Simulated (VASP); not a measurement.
Method: PBE GGA, VASP's PBE PAW potentials (set 64) (plane waves; VASP 6.6.1).

Input for VASP

**INCAR**
```
# general
SYSTEM = Mg2Si
PREC   = Accurate
ENCUT  = 400   # plane-wave cut-off (eV)
LREAL  = F   # projection in real space or not
LASPH  = T   # aspherical one-centre terms

# electronic loop
EDIFF  = 1E-6
NELM   = 100   # most electronic steps
ALGO   = Normal   # blocked Davidson

# smearing
ISMEAR = -4

# functional
GGA    = PE

# ions
ISIF   = 2   # forces and stress, cell fixed

# output
LWAVE  = F
LCHARG = F
```

File KPOINTS:
```
Automatic mesh
0
Gamma
6 6 6
0 0 0
```

**POSCAR**
```
Mg2Si
1
    0.0000000000     3.2385000000     3.2385000000
    3.2385000000     0.0000000000     3.2385000000
    3.2385000000     3.2385000000     0.0000000000
Mg Si
2 1
Direct
  0.2500000000   0.2500000000   0.2500000000
  0.7500000000   0.7500000000   0.7500000000
  0.0000000000   0.0000000000   0.0000000000
```

POTCAR, in this order: Mg Si (PBE.64 set). Program: vasp_std.

**Question.** Estimate the energy per atom (σ→0), pressure, band gap (on the k-mesh).

**Answer.** 
```json
{
  "energy per atom (σ→0)": "-2.955 eV/atom",
  "band gap (on the k-mesh)": "0.27 eV",
  "pressure": "-2.70 GPa"
}
```

OSZICAR:
```
...
DAV:   7    -0.886375310787E+01    0.65767E-01   -0.39218E-01   336   0.278E+00    0.886E-01
DAV:   8    -0.886346486155E+01    0.28825E-03   -0.11588E-02   272   0.790E-01    0.228E-01
DAV:   9    -0.886345918163E+01    0.56799E-05   -0.17136E-04   376   0.997E-02    0.155E-01
DAV:  10    -0.886355463502E+01   -0.95453E-04   -0.22854E-04   288   0.853E-02    0.601E-02
DAV:  11    -0.886354813742E+01    0.64976E-05   -0.10362E-05   304   0.169E-02    0.335E-02
DAV:  12    -0.886354620278E+01    0.19346E-05   -0.17664E-05   272   0.195E-02    0.571E-03
DAV:  13    -0.886354629229E+01   -0.89507E-07   -0.55434E-07   240   0.485E-03
   1 F= -.88635463E+01 E0= -.88635463E+01  d E =0.000000E+00
```

The compound is Mg2Si in the antifluorite structure. The cell was not relaxed at this level. The run is one of a series of settings (ISMEAR = -4, SIGMA removed against the base run), some of them coarse on purpose.
